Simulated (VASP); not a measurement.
All values below come from PBE GGA + U (Dudarev), VASP's PBE PAW potentials (set 64) (plane waves; VASP 6.6.1).

The input files of a VASP run:

### POSCAR
```
MnSb
1
    2.1063000000    -3.6482190000     0.0000000000
    2.1063000000     3.6482190000     0.0000000000
    0.0000000000     0.0000000000     5.9058000000
Mn Sb
2 2
Direct
  0.0000000000   0.0000000000   0.5000000000
  0.0000000000   0.0000000000   0.0000000000
  0.3333330000   0.6666670000   0.2500000000
  0.6666670000   0.3333330000   0.7500000000
```

**INCAR**
```
SYSTEM=MnSb
PREC=Accurate; ENCUT=400; LREAL=.FALSE.
LASPH=.TRUE.
EDIFF=1E-6; NELM=100; ALGO=Normal
LMAXMIX=4
ISMEAR=1; SIGMA=0.1
GGA=PE
MAGMOM=2*3.6 2*0.0
ISPIN=2
LDAUL=2 -1
LDAUU=3.0 0
LDAUJ=0 0
LDAU=.TRUE.; LDAUTYPE=2; LDAUPRINT=1
ISIF=2
LWAVE=.FALSE.; LCHARG=.FALSE.; LORBIT=10
```

### KPOINTS
```
Automatic mesh
0
Gamma
8 8 5
0 0 0
```

POTCAR, in this order: Mn_pv Sb (PBE.64 set). Program: vasp_std.

The moments were started parallel, and other spin orders were not tried in this run. Unless said otherwise, spin-orbit coupling is left out, though it shifts the bands of the heavy elements here.

### Question
Estimate the energy per atom (σ→0), cell moment, pressure, band gap (on the k-mesh).

### Answer

```yaml
energy per atom (σ→0): -5.791 eV/atom
cell_moment: 7.99 μB
band gap (on the k-mesh): none (metal, semimetal or under 0.01 eV)
pressure: 1.77 GPa
```

**OSZICAR**
```
...
DAV:   9    -0.231418326112E+02    0.15034E-01   -0.88684E-02  3454   0.242E+00    0.159E+00
DAV:  10    -0.231623330776E+02   -0.20500E-01   -0.35584E-02  3504   0.197E+00    0.308E-01
DAV:  11    -0.231638677109E+02   -0.15346E-02   -0.35946E-03  3382   0.542E-01    0.185E-01
DAV:  12    -0.231640981953E+02   -0.23048E-03   -0.18728E-04  3642   0.135E-01    0.847E-02
DAV:  13    -0.231641652207E+02   -0.67025E-04   -0.13171E-04  3592   0.790E-02    0.306E-02
DAV:  14    -0.231641758322E+02   -0.10611E-04   -0.20331E-05  3312   0.350E-02    0.180E-02
DAV:  15    -0.231641767561E+02   -0.92393E-06   -0.12948E-06  2154   0.851E-03
   1 F= -.23164177E+02 E0= -.23163954E+02  d E =-.667407E-03  mag=     7.9914
```

The compound is MnSb in the NiAs type structure. The cell was not relaxed at this level. The run is one of a series of settings (LDAU = .TRUE., LDAUJ = 0 0, LDAUL = 2 -1, LDAUTYPE = 2, LDAUU = 3.0 0 against the base run), some of them coarse on purpose.
